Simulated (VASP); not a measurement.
OSZICAR of a VASP run on HfSe₂ (1T layered):

File OSZICAR:
```
       N       E                     dE             d eps       ncg     rms          rms(c)
DAV:   1     0.778698057103E+02    0.77870E+02   -0.95334E+03   880   0.104E+03
DAV:   2    -0.189767348324E+02   -0.96847E+02   -0.94062E+02  1099   0.223E+02
DAV:   3    -0.235045251767E+02   -0.45278E+01   -0.45195E+01  1155   0.437E+01
DAV:   4    -0.235464015150E+02   -0.41876E-01   -0.41852E-01  1108   0.499E+00
DAV:   5    -0.235470463382E+02   -0.64482E-03   -0.64472E-03  1169   0.525E-01    0.460E+01
DAV:   6    -0.222938374568E+02    0.12532E+01   -0.44386E+00  1001   0.990E+00    0.339E+01
DAV:   7    -0.222128736089E+02    0.80964E-01   -0.13299E+00  1050   0.721E+00    0.247E+00
DAV:   8    -0.221821935236E+02    0.30680E-01   -0.12753E-01  1029   0.236E+00    0.145E+00
DAV:   9    -0.221781809355E+02    0.40126E-02   -0.32667E-02  1106   0.110E+00    0.740E-01
DAV:  10    -0.221782379815E+02   -0.57046E-04   -0.25386E-03  1064   0.311E-01    0.114E-01
DAV:  11    -0.221782783715E+02   -0.40390E-04   -0.96569E-05  1150   0.669E-02    0.185E-01
DAV:  12    -0.221782530519E+02    0.25320E-04   -0.93980E-05  1050   0.560E-02    0.204E-02
DAV:  13    -0.221782537612E+02   -0.70924E-06   -0.64526E-06  1156   0.171E-02
   1 F= -.22178254E+02 E0= -.22178254E+02  d E =-.221783E+02
       N       E                     dE             d eps       ncg     rms          rms(c)
DAV:   1    -0.223172221575E+02   -0.13897E+00   -0.40606E+00   903   0.148E+01    0.545E+00
DAV:   2    -0.222141810081E+02    0.10304E+00   -0.20699E-01   924   0.314E+00    0.166E+00
DAV:   3    -0.221783018565E+02    0.35879E-01   -0.70838E-02   987   0.178E+00    0.102E+00
DAV:   4    -0.221754622447E+02    0.28396E-02   -0.73837E-03  1180   0.607E-01    0.932E-01
DAV:   5    -0.221753520490E+02    0.11020E-03   -0.12509E-03  1058   0.174E-01    0.130E-01
DAV:   6    -0.221752867380E+02    0.65311E-04   -0.37204E-04  1070   0.102E-01    0.108E-01
DAV:   7    -0.221752842063E+02    0.25317E-05   -0.18280E-05  1120   0.294E-02    0.242E-02
DAV:   8    -0.221752841381E+02    0.68198E-07   -0.16295E-06   852   0.873E-03
   2 F= -.22175284E+02 E0= -.22175284E+02  d E =0.296962E-02
       N       E                     dE             d eps       ncg     rms          rms(c)
DAV:   1    -0.222281555395E+02   -0.52871E-01   -0.11102E+00   903   0.771E+00    0.296E+00
DAV:   2    -0.222001973651E+02    0.27958E-01   -0.58811E-02   924   0.167E+00    0.875E-01
DAV:   3    -0.221902687136E+02    0.99287E-02   -0.18425E-02  1001   0.897E-01    0.528E-01
DAV:   4    -0.221893662840E+02    0.90243E-03   -0.24516E-03  1188   0.345E-01    0.463E-01
DAV:   5    -0.221893319440E+02    0.34340E-04   -0.28630E-04  1059   0.843E-02    0.294E-02
DAV:   6    -0.221893163709E+02    0.15573E-04   -0.89670E-05  1056   0.516E-02    0.368E-02
DAV:   7    -0.221893168732E+02   -0.50227E-06   -0.42407E-06  1113   0.146E-02
   3 F= -.22189317E+02 E0= -.22189317E+02  d E =-.110631E-01
       N       E                     dE             d eps       ncg     rms          rms(c)
DAV:   1    -0.221928237203E+02   -0.35073E-02   -0.11477E-01   840   0.240E+00    0.322E-01
DAV:   2    -0.221910144152E+02    0.18093E-02   -0.65058E-03  1079   0.456E-01    0.126E-01
DAV:   3    -0.221907776561E+02    0.23676E-03   -0.55170E-04  1057   0.146E-01    0.103E-01
DAV:   4    -0.221906810525E+02    0.96604E-04   -0.17712E-04  1155   0.842E-02    0.399E-02
DAV:   5    -0.221906754103E+02    0.56421E-05   -0.18055E-05  1147   0.248E-02    0.245E-02
DAV:   6    -0.221906757629E+02   -0.35262E-06   -0.23551E-06   902   0.986E-03
   4 F= -.22190676E+02 E0= -.22190676E+02  d E =-.135889E-02
       N       E                     dE             d eps       ncg     rms          rms(c)
DAV:   1    -0.221915434969E+02   -0.86809E-03   -0.34465E-02   840   0.132E+00    0.175E-01
DAV:   2    -0.221910007922E+02    0.54270E-03   -0.19584E-03  1087   0.249E-01    0.705E-02
DAV:   3    -0.221909298447E+02    0.70947E-04   -0.16336E-04  1050   0.797E-02    0.574E-02
DAV:   4    -0.221909002189E+02    0.29626E-04   -0.54987E-05  1162   0.472E-02    0.217E-02
DAV:   5    -0.221908986077E+02    0.16112E-05   -0.53015E-06  1078   0.135E-02    0.137E-02
DAV:   6    -0.221908987515E+02   -0.14386E-06   -0.67129E-07   518   0.547E-03
   5 F= -.22190899E+02 E0= -.22190899E+02  d E =-.158188E-02
```

### Question
Which electronic solver shows in the log?

### Answer
It is blocked Davidson (ALGO = Normal, or the opening steps of other solvers). The INCAR had ALGO = Normal.

### Question
Can the final energy be trusted as converged?

### Answer
Self-consistency was reached. It stopped with EDIFF = 1E-6, NELM = 100, NSW = 60 and EDIFFG = -0.01 after 5 ionic steps (PBEsol GGA, plane waves, VASP's PBE PAW potentials (set 64)). Energy and stress use the plane-wave basis of the starting cell. Without a dispersion term in the relaxation, distances and binding between the weakly bound layers, chains or molecules are unreliable, and so is what depends on them.

The compound is HfSe2 in the 1T layered structure. This run relaxes it. Symmetry was kept, so distortions that lower it aren't found.
